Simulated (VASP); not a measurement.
**TiAu: structure and properties in VASP**

Wanted: the relaxed cell of TiAu and its properties. The steps: full relaxation (PBEsol + D3(BJ)), second relaxation, density, ELF and potential (PBEsol + D3(BJ)), bands along the symmetry lines (PBEsol + D3(BJ)), density of states (PBEsol + D3(BJ)), core-level energies (PBEsol + D3(BJ)), volume scan with PBEsol + D3(BJ), fit for PBEsol + D3(BJ) and electric field gradients (PBEsol + D3(BJ)). The start is a computed cell from the Materials Project.

Method: PBEsol with D3(BJ); plane waves and PAW (Ti_sv, Au), in VASP 6.6.1.

## 1. The structure

Before any relaxation, the start is as follows. It takes space group Pmma (No. 51, orthorhombic). The conventional cell has a = 4.615 Å, b = 2.955 Å, c = 4.948 Å, α = 90.00°, β = 90.00°, γ = 90.00°. Nearest to Ti lie 8 Au at 2.83 to 2.90 Å and 4 Ti at 2.91 to 2.96 Å. Nearest to Au lie 8 Ti at 2.83 to 2.90 Å and 4 Au at 2.89 to 2.96 Å. Farther neighbours are not listed.

Coordinates:

```xyz
4
Lattice="4.6151 0.0000 0.0000 0.0000 2.9552 0.0000 0.0000 0.0000 4.9475" Properties=species:S:1:pos:R:3 pbc="T T T"
Ti    1.1538    0.0000    4.0579
Ti    3.4613    0.0000    0.8896
Au    1.1538    1.4776    1.6035
Au    3.4613    1.4776    3.3440
```

## 2. Full relaxation (PBEsol + D3(BJ))

Properties are meant for the cell that this level of theory prefers, so cell and atoms are relaxed first (ISIF = 3) until forces and stress are small; EDIFFG sets the threshold. PBEsol restores the gradient expansion of exchange and is tuned for the cells of solids. A dispersion term adds the long-range attraction that semilocal functionals lack. D3 with Becke-Johnson damping keeps a finite attraction at short range.

Contents of INCAR:

```
SYSTEM = TiAu
PREC = Accurate
ENCUT = 400
EDIFF = 1E-06
NELM = 100
ISMEAR = 1
SIGMA = 0.2
LREAL = .FALSE.
ALGO = Normal
GGA = PS
IVDW = 12
NBANDS = 29
LORBIT = 11
LWAVE = .FALSE.
LCHARG = .FALSE.
KPAR = 4
IBRION = 2
NSW = 60
ISIF = 3
EDIFFG = -0.01
```

Contents of POSCAR:

```
TiAu
1.0
    4.6150713700      0.0000000000      0.0000000000
    0.0000000000      2.9551944000      0.0000000000
    0.0000000000      0.0000000000      4.9475130000
Ti Au
2 2
Direct
    0.2500000000      0.0000000000      0.8201905100
    0.7500000000      0.0000000000      0.1798094900
    0.2500000000      0.5000000000      0.3241104800
    0.7500000000      0.5000000000      0.6758895200
```

Contents of KPOINTS:

```
Automatic mesh
0
Gamma
6 9 6
0 0 0
```

PAW data sets: Ti_sv and Au (PBE family, release 64).

Launch:

```console
$ mpirun -np 4 vasp_std
```

Log:

```text
[banner, memory and clock lines left out]
running    4 mpi-ranks, on    1 nodes
 distrk:  each k-point on    1 cores,    4 groups
 distr:  one band on    1 cores,    1 groups

 POSCAR found type information on POSCAR TiAu
 POSCAR found :  2 types and       4 ions
|                                                                             |
|               ----> ADVICE to this user running VASP <----                  |
|                                                                             |
|     You enforced a specific xc type in the INCAR file but a different       |
|     [... a line on the potential file left out ...]
|     I HOPE YOU KNOW WHAT YOU ARE DOING!                                     |
|                                                                             |

 LDA part: xc-table for (Slater+PW92), standard interpolation
 POSCAR, INCAR and KPOINTS ok, starting setup
 FFT: planning ... GRIDC
 FFT: planning ... GRID_SOFT
 FFT: planning ... GRID
 WAVECAR not read
 entering main loop
       N       E                     dE             d eps       ncg     rms          rms(c)
DAV:   1     0.465455479741E+03    0.46546E+03   -0.20152E+04  4648   0.155E+03
DAV:   2     0.208933232412E+02   -0.44456E+03   -0.42816E+03  4855   0.459E+02
DAV:   3    -0.269829891595E+02   -0.47876E+02   -0.46440E+02  7799   0.132E+02
DAV:   4    -0.300086829200E+02   -0.30257E+01   -0.29971E+01  6117   0.302E+01
DAV:   5    -0.301684430255E+02   -0.15976E+00   -0.15967E+00  6534   0.571E+00    0.166E+01
DAV:   6    -0.263427510506E+02    0.38257E+01   -0.13509E+01  5648   0.294E+01    0.547E+00
DAV:   7    -0.261916318709E+02    0.15112E+00   -0.14680E+00  6027   0.746E+00    0.425E+00
DAV:   8    -0.261571061680E+02    0.34526E-01   -0.23474E-01  6129   0.324E+00    0.224E+00
DAV:   9    -0.261476990881E+02    0.94071E-02   -0.74807E-02  5799   0.274E+00    0.329E-01
DAV:  10    -0.261457827083E+02    0.19164E-02   -0.10023E-02  5891   0.863E-01    0.632E-02
DAV:  11    -0.261458686406E+02   -0.85932E-04   -0.65136E-04  6558   0.166E-01    0.488E-02
DAV:  12    -0.261458704276E+02   -0.17871E-05   -0.60938E-05  6155   0.471E-02    0.232E-02
DAV:  13    -0.261458671366E+02    0.32910E-05   -0.53517E-06  5163   0.179E-02    0.128E-02
DAV:  14    -0.261458679395E+02   -0.80285E-06   -0.38682E-06  5276   0.149E-02
   1 F= -.28644479E+02 E0= -.28641942E+02  d E =-.286445E+02
 curvature:   0.00 expect dE= 0.000E+00 dE for cont linesearch  0.000E+00
 trial: gam= 0.00000 g(F)=  0.124E-01 g(S)=  0.100E+01 ort = 0.000E+00 (trialstep = 0.100E+01)
 search vector abs. value=  0.102E+01
 bond charge predicted
       N       E                     dE             d eps       ncg     rms          rms(c)
DAV:   1    -0.458602381217E+02   -0.19714E+02   -0.47654E+02  4876   0.199E+02    0.391E+01
DAV:   2    -0.277082864976E+02    0.18152E+02   -0.85650E+01  4794   0.721E+01    0.140E+01
DAV:   3    -0.256241235819E+02    0.20842E+01   -0.23356E+01  7113   0.388E+01    0.906E+00
DAV:   4    -0.250580148416E+02    0.56611E+00   -0.49504E+00  5955   0.164E+01    0.362E+00
DAV:   5    -0.251699974753E+02   -0.11198E+00   -0.53383E-01  7190   0.335E+00    0.178E+00
DAV:   6    -0.252714729246E+02   -0.10148E+00   -0.20007E-01  7466   0.165E+00    0.906E-01
DAV:   7    -0.253039595096E+02   -0.32487E-01   -0.43189E-02  6807   0.105E+00    0.275E-01
DAV:   8    -0.253087753505E+02   -0.48158E-02   -0.11936E-02  7014   0.423E-01    0.104E-01
DAV:   9    -0.253091255898E+02   -0.35024E-03   -0.94383E-04  6109   0.167E-01    0.204E-02
DAV:  10    -0.253091479125E+02   -0.22323E-04   -0.14226E-04  7166   0.501E-02    0.104E-02
DAV:  11    -0.253091479312E+02   -0.18652E-07   -0.67302E-06  5214   0.179E-02
   2 F= -.28353470E+02 E0= -.28351685E+02  d E =0.291009E+00
[... from here on, the cycles between the ionic steps are left out ...]
   3 F= -.28873564E+02 E0= -.28870579E+02  d E =-.229085E+00
   4 F= -.28873767E+02 E0= -.28870778E+02  d E =-.229289E+00
   5 F= -.28873724E+02 E0= -.28870731E+02  d E =-.229245E+00
   6 F= -.28887801E+02 E0= -.28885798E+02  d E =-.140772E-01
   7 F= -.28890632E+02 E0= -.28889384E+02  d E =-.169081E-01
   8 F= -.28890633E+02 E0= -.28889408E+02  d E =-.169095E-01
   9 F= -.28890438E+02 E0= -.28889237E+02  d E =0.195453E-03
  10 F= -.28890889E+02 E0= -.28889676E+02  d E =-.256147E-03
 curvature:  -0.22 expect dE=-0.198E-04 dE for cont linesearch -0.170E-08
 trial: gam= 0.07957 g(F)=  0.125E-04 g(S)=  0.773E-04 ort =-0.300E-05 (trialstep = 0.898E+00)
 search vector abs. value=  0.968E-04
 bond charge predicted
       N       E                     dE             d eps       ncg     rms          rms(c)
DAV:   1    -0.261781438244E+02    0.43218E-03   -0.15084E-02  4810   0.131E+00    0.104E-01
DAV:   2    -0.261780165852E+02    0.12724E-03   -0.13190E-03  4666   0.286E-01    0.552E-02
DAV:   3    -0.261779396608E+02    0.76924E-04   -0.21359E-04  6118   0.122E-01    0.146E-02
DAV:   4    -0.261779390834E+02    0.57735E-06   -0.36435E-05  5821   0.509E-02    0.937E-03
DAV:   5    -0.261779391349E+02   -0.51469E-07   -0.28714E-06  4317   0.136E-02
  11 F= -.28890934E+02 E0= -.28889714E+02  d E =-.446029E-04
 trial-energy change:   -0.000045  1 .order   -0.000051   -0.000081   -0.000022
 step:   1.2258(harm=  1.2258)  dis= 0.00066  next Energy=   -28.890944 (dE=-0.549E-04)
 reached required accuracy - stopping structural energy minimisation
```

It took 72 s on 4 MPI ranks of Intel Xeon 6975P-C (Granite Rapids), shared host; peak memory 0.94 GiB; 4.7 min of CPU time.

Lines that name or quote the potential files are left out of all logs, and their timing lines are given in words.

OUTCAR, selected parts (step 2):

```text
ion  position               nearest neighbor table
   1  0.250  0.000  0.820-   4 2.83   4 2.83   4 2.83   4 2.83   3 2.86   3 2.86   3 2.90   3 2.90
                             2 2.91   2 2.91
   2  0.750  0.000  0.180-   3 2.83   3 2.83   3 2.83   3 2.83   4 2.86   4 2.86   4 2.90   4 2.90
                             1 2.91   1 2.91
   3  0.250  0.500  0.324-   2 2.83   2 2.83   2 2.83   2 2.83   1 2.86   1 2.86   4 2.89   4 2.89
                             1 2.90   1 2.90
   4  0.750  0.500  0.676-   1 2.83   1 2.83   1 2.83   1 2.83   2 2.86   2 2.86   3 2.89   3 2.89
                             2 2.90   2 2.90

  LATTYP: Found a simple orthorhombic cell.
 ALAT       =     2.9551944000
 B/A-ratio  =     1.5616811435
 C/A-ratio  =     1.6741751406

 Subroutine GETGRP returns: Found  8 space group operations
 (whereof  4 operations were pure point group operations)

The static configuration has the point symmetry C_2h.
 The point group associated with its full space group is D_2h.

 Found     80 irreducible k-points:

   k-points           NKPTS =     80   k-points in BZ     NKDIM =     80   number of bands    NBANDS=     29

   dimension x,y,z NGX =    30 NGY =   20 NGZ =   32
   dimension x,y,z NGXF=    60 NGYF=   40 NGZF=   64

   ENCUT  =  400.0 eV  29.40 Ry    5.42 a.u.   7.53  4.82  8.07*2*pi/ulx,y,z

   NELECT =      46.0000    total number of electrons

 k-points in reciprocal lattice and weights: Automatic mesh
   0.00000000  0.00000000  0.00000000       0.003
   0.16666667  0.00000000  0.00000000       0.006
   0.33333333  0.00000000  0.00000000       0.006
   0.50000000  0.00000000  0.00000000       0.003
   0.00000000  0.11111111  0.00000000       0.006
   0.16666667  0.11111111  0.00000000       0.012
   0.33333333  0.11111111  0.00000000       0.012
   0.50000000  0.11111111  0.00000000       0.006
   0.00000000  0.22222222  0.00000000       0.006
[...]
0.33333333  0.44444444  0.50000000       0.012
   0.50000000  0.44444444  0.50000000       0.006

 Edisp (eV)   -2.71231

 average (electrostatic) potential at core
       1 -70.2714       2 -70.2714       3 -63.9683       4 -63.9683

 E-fermi :  10.4940

 k-point     1 :       0.0000    0.0000    0.0000
  band No.  band energies     occupation
    ...
     20       7.2623      2.00000
     21       8.9712      2.00000
     22       9.8783      2.00012
     23      10.0996      2.01749
     24      10.3351      1.97745
     25      10.5647      0.44112
     26      12.2468     -0.00000
     27      12.7970     -0.00000
     28      12.8521     -0.00000
     29      13.1212     -0.00000

 k-point     2 :       0.1667    0.0000    0.0000
  band No.  band energies     occupation
    ...
     20       7.1237      2.00000
     21       9.2490      2.00000
     22       9.4551      2.00000
     23      10.0428      2.00642
     24      10.4102      1.64499
     25      10.7015     -0.05713
     26      12.1789     -0.00000
     27      12.6731     -0.00000
     28      12.8820     -0.00000
     29      13.0548     -0.00000

 k-point     3 :       0.3333    0.0000    0.0000
  band No.  band energies     occupation
    ...
     20       6.6569      2.00000
     21       9.1632      2.00000
     22       9.8950      2.00019
     23      10.2964      2.04771
     24      10.3666      1.87204
     25      10.9131     -0.01160
     26      11.5412     -0.00000
     27      12.4977     -0.00000
     28      12.6725     -0.00000
     29      12.9161     -0.00000

 Edisp (eV)   -2.71299

  Total      -0.00446    -0.00153    -0.02222     0.00000     0.00000    -0.00000
  in kB      -0.11476    -0.03939    -0.57218     0.00000     0.00000    -0.00000
  external pressure =       -0.24 kB  Pullay stress =        0.00 kB

  energy-cutoff  :      400.00
  volume of cell :       62.21
      direct lattice vectors                 reciprocal lattice vectors
     4.553751611  0.000000000  0.000000000     0.219599154  0.000000000  0.000000000
     0.000000000  2.808958854  0.000000000     0.000000000  0.356003791  0.000000000
    -0.000000000  0.000000000  4.863500101    -0.000000000  0.000000000  0.205613237

 POSITION                                       TOTAL-FORCE (eV/Angst)
 -----------------------------------------------------------------------------------
      1.13844      2.80896      3.97190         0.000000     -0.000000     -0.008382
      3.41531      2.80896      0.89160        -0.000000      0.000000      0.008382
      1.13844      1.40448      1.56192         0.000000      0.000000     -0.004659
      3.41531      1.40448      3.30158        -0.000000      0.000000      0.004659
 -----------------------------------------------------------------------------------
    total drift:                                0.000000      0.000000      0.000000

  FREE ENERGIE OF THE ION-ELECTRON SYSTEM (eV)
  ---------------------------------------------------
  free  energy   TOTEN  =       -28.8909339237 eV

  energy  without entropy=      -28.8872730283  energy(sigma->0) =      -28.88971363

 reached required accuracy - stopping structural energy minimisation

 total charge
# of ion       s       p       d       tot
------------------------------------------
    1        2.202   6.136   1.929  10.267
    2        2.202   6.136   1.929  10.267
    3        0.730   0.586   8.572   9.889
    4        0.730   0.586   8.572   9.889
--------------------------------------------------
tot          5.865  13.444  21.003  40.312

[... 3 further parts left out ...]
```

The k-mesh is coarse for a metal. The PAW data sets were made with PBE, which is usual practice but a small mismatch for other functionals. Dispersion corrections of this kind ignore metallic screening and tend to overbind metals. The run keeps the 8 symmetry operations of its start, so it cannot find a distortion of lower symmetry.

The steps of the relaxation:

| step | energy less that of the first step (eV) | largest force (eV/Å) | pressure (GPa) | volume (Å³) |
| --- | --- | --- | --- | --- |
| 1 | 0.0000 | 0.3327 | -12.41 | 67.48 |
| 2 | 0.2910 | 0.3690 | 28.03 | 55.50 |
| 3 | -0.2291 | 0.1574 | -0.12 | 62.31 |
| 4 | -0.2293 | 0.1583 | 0.21 | 62.19 |
| 5 | -0.2292 | 0.1591 | 0.53 | 62.08 |
| 6 | -0.2433 | 0.0573 | 0.44 | 62.08 |
| 7 | -0.2462 | 0.0055 | 0.44 | 62.07 |
| 8 | -0.2462 | 0.0075 | 0.42 | 62.07 |
| 9 | -0.2460 | 0.0213 | -0.66 | 62.44 |
| 10 | -0.2464 | 0.0110 | -0.05 | 62.23 |
| 11 | -0.2465 | 0.0084 | -0.02 | 62.21 |

| conventional cell, symmetrised | before | after | change |
| --- | --- | --- | --- |
| a (Å) | 4.615 | 4.554 | -1.3 % |
| b (Å) | 2.955 | 2.809 | -4.9 % |
| c (Å) | 4.948 | 4.864 | -1.7 % |
| volume (Å³/atom) | 16.87 | 15.55 | -7.8 % |

The atoms that moved most (Å, as changes of fractional coordinates times the final cell):

| atom | dx | dy | dz | length |
| --- | --- | --- | --- | --- |
| Ti1 | 0.000 | 0.000 | -0.017 | 0.017 |
| Ti2 | 0.000 | 0.000 | 0.017 | 0.017 |
| Au3 | 0.000 | 0.000 | -0.014 | 0.014 |
| Au4 | 0.000 | 0.000 | 0.014 | 0.014 |

The relaxed structure:

```xyz
4
Lattice="4.5538 0.0000 0.0000 0.0000 2.8090 0.0000 0.0000 0.0000 4.8635" Properties=species:S:1:pos:R:3 pbc="T T T"
Ti    1.1384    0.0000    3.9719
Ti    3.4153    0.0000    0.8916
Au    1.1384    1.4045    1.5619
Au    3.4153    1.4045    3.3016
```

Numbers from this step:

| Property | Result |
| --- | --- |
| electrons | 46 |
| bands | 29 |
| irreducible k-points | 80 |
| symmetry operations | 8 |
| free energy (TOTEN) | -28.89 eV |
| energy at zero smearing | -28.89 eV |
| Fermi energy | 10.49 eV |
| pressure | -0.02421 GPa |
| metallic | yes |
| SCF cycles over all ionic steps | 93 |

It ends with a largest force of 0.008 eV/Å and a pressure of -0.02 GPa.

(Continued in part 2 of 5.)

[Lines on the potential files, build, host, timing and source positions are cut from VASP's logs without a mark.]

[Logs are printed without paths, hosts, clocks, repeated set-up lines and the standing remarks that a program may print on its own settings, such as how far it seeks lower states.]

[Hosts, paths, dates, database ids (printed as entryN), source tags and the programs' standing remarks are cut or masked in the printed files.]

[A measured line is paired with the nearest computed mode of its activity, which favours agreement.]

[In band tables of VASP the shares of atoms and orbitals are scaled to a sum of 1 inside the atoms' spheres.]
